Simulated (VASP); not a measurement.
VASP runs on La₂O₃ (space group P-3m1) share one base input (PBE GGA, plane waves, VASP's PBE PAW potentials (set 64)) and change the settings named in each case.

**INCAR**
```
SYSTEM  =  La2O3
PREC  =  Accurate; ENCUT  =  400; LREAL  =  .False.
LASPH  =  .True.
EDIFF  =  1E-6; NELM  =  100; ALGO  =  Normal
LMAXMIX  =  6
ISMEAR  =  0; SIGMA  =  0.01
GGA  =  PE
ISIF  =  2
LWAVE  =  .False.; LCHARG  =  .False.
```

KPOINTS:
```
Automatic
0
Gamma
7 7 4
0 0 0
```

### POSCAR
```
La2O3
1
    3.9590820000     0.0000000000     0.0000000000
   -1.9795410000     3.4286650000     0.0000000000
    0.0000000000     0.0000000000     6.1559560000
La O
2 3
Direct
  0.6666670000   0.3333330000   0.7537600000
  0.3333330000   0.6666670000   0.2462400000
  0.6666670000   0.3333330000   0.3541100000
  0.3333330000   0.6666670000   0.6458900000
  0.0000000000   0.0000000000   0.0000000000
```

POTCAR, in this order: La O (PBE.64 set). Program: vasp_std.

```tsv
change	E(σ→0) (eV/atom)	pressure (GPa)	largest force (eV/Å)
base run	-8.3747	-4.74	0.158
GGA = PS	-8.7372	-9.48	0.262
GGA_COMPAT = .FALSE., LNONCOLLINEAR = .TRUE., LSORBIT = .TRUE., MAGMOM = 0.0 0.0 0.0 0.0 0.0 0.0 0.0 0.0 0.0 0.0 0.0 0.0 0.0 0.0 0.0, program vasp_ncl	(withheld)	(withheld)	(withheld)
KPOINTS 4×4×2 Γ-centred mesh	-8.3738	-4.75	0.166
```

### Question
Fill in the missing entries.

### Answer

- GGA_COMPAT = .FALSE., LNONCOLLINEAR = .TRUE., LSORBIT = .TRUE., MAGMOM = 0.0 0.0 0.0 0.0 0.0 0.0 0.0 0.0 0.0 0.0 0.0 0.0 0.0 0.0 0.0, program vasp_ncl, E(σ→0) (eV/atom): -8.4895
- GGA_COMPAT = .FALSE., LNONCOLLINEAR = .TRUE., LSORBIT = .TRUE., MAGMOM = 0.0 0.0 0.0 0.0 0.0 0.0 0.0 0.0 0.0 0.0 0.0 0.0 0.0 0.0 0.0, program vasp_ncl, pressure (GPa): -4.77
- GGA_COMPAT = .FALSE., LNONCOLLINEAR = .TRUE., LSORBIT = .TRUE., MAGMOM = 0.0 0.0 0.0 0.0 0.0 0.0 0.0 0.0 0.0 0.0 0.0 0.0 0.0 0.0 0.0, program vasp_ncl, largest force (eV/Å): 0.160

Energies of different potentials or functionals have different zeros.  At this cut-off the pressure may carry a Pulay error.

The structure comes from a computed database's La2O3 entry; how it stands against other phases isn't given here. The cell was not relaxed at this level, forces remain on its atoms, its lattice was scaled by up to 2.5 %.
